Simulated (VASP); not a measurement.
Consider the following.

```yaml
crystal:
  lattice:
    - [4.73153, 0.00000, 0.00000]
    - [0.00000, 4.73153, 0.00000]
    - [0.00000, 0.00000, 4.73153]
  atoms:
    - { symbol: Si, position: [0.16233, 0.33767, 0.66233] }
    - { symbol: Si, position: [0.66233, 0.16233, 0.33767] }
    - { symbol: Si, position: [0.83767, 0.83767, 0.83767] }
    - { symbol: Si, position: [0.33767, 0.66233, 0.16233] }
    - { symbol: Ru, position: [0.87048, 0.62952, 0.37048] }
    - { symbol: Ru, position: [0.37048, 0.87048, 0.62952] }
    - { symbol: Ru, position: [0.12952, 0.12952, 0.12952] }
    - { symbol: Ru, position: [0.62952, 0.37048, 0.87048] }
```

Calculation: PBE GGA, VASP's PBE PAW potentials (set 64) (plane waves; VASP 6.6.1). Run with 480 eV cut-off, 8×8×8 Γ-centred mesh, Gaussian smearing of 0.050 eV, potentials Si Ru_pv.

Each row applies one change to this cell, which was relaxed at other settings and keeps the small stress of the first row; at a fixed cut-off the stress holds a Pulay part, so it need not integrate to ΔE exactly. Stress is in GPa, positive when the cell is compressed; gaps are those on the k-mesh, and 0.00 means metallic.

```
change                                            ΔE (meV/atom)   σxx   σyy   σzz  largest shear component, with its sign (GPa)  largest force (eV/Å)  gap (eV)
------------------------------------------------  -------------  ----  ----  ----  --------------------------------------------  --------------------  --------
none                                                        0.0  0.58  0.58  0.58                                          0.00                 0.007      0.23
shear strain γ_xy = +0.5 % with the ions relaxed            0.1  0.54  0.54  0.54                                         -0.69                 0.005      0.23
shear strain γ_xy = -0.5 % with the ions relaxed            0.1  0.54  0.54  0.54                                          0.69                 0.005      0.23
shear strain γ_xy = -1.0 % with the ions relaxed            0.6  0.54  0.54  0.53                                          1.36                 0.002      0.22
shear strain γ_xy = +1.5 % with the ions relaxed            1.3  0.56  0.57  0.54                                         -2.04                 0.002      0.21
shear strain γ_xy = -1.5 % with the ions relaxed            1.3  0.56  0.57  0.54                                          2.04                 0.002      0.21
shear strain γ_xy = +2.0 % with the ions relaxed            2.3  0.58  0.60  0.55                                         -2.72                 0.003      0.21
shear strain γ_xy = -2.0 % with the ions relaxed            2.3  0.58  0.60  0.55                                          2.72                 0.003      0.21
shear strain γ_xy = +2.5 % with the ions relaxed            3.5  0.61  0.63  0.56                                         -3.40                 0.005      0.20
shear strain γ_xy = -2.5 % with the ions relaxed            3.5  0.61  0.63  0.56                                          3.40                 0.005      0.20
shear strain γ_xy = +3.0 % with the ions relaxed            5.1  0.64  0.68  0.58                                         -4.08                 0.003      0.19
shear strain γ_xy = -3.0 % with the ions relaxed            5.1  0.64  0.68  0.58                                          4.08                 0.003      0.19
```

Failed runs are left out, and for metals the shear rows, which the mesh's noise covers.

The compound is RuSi in the B20 structure.
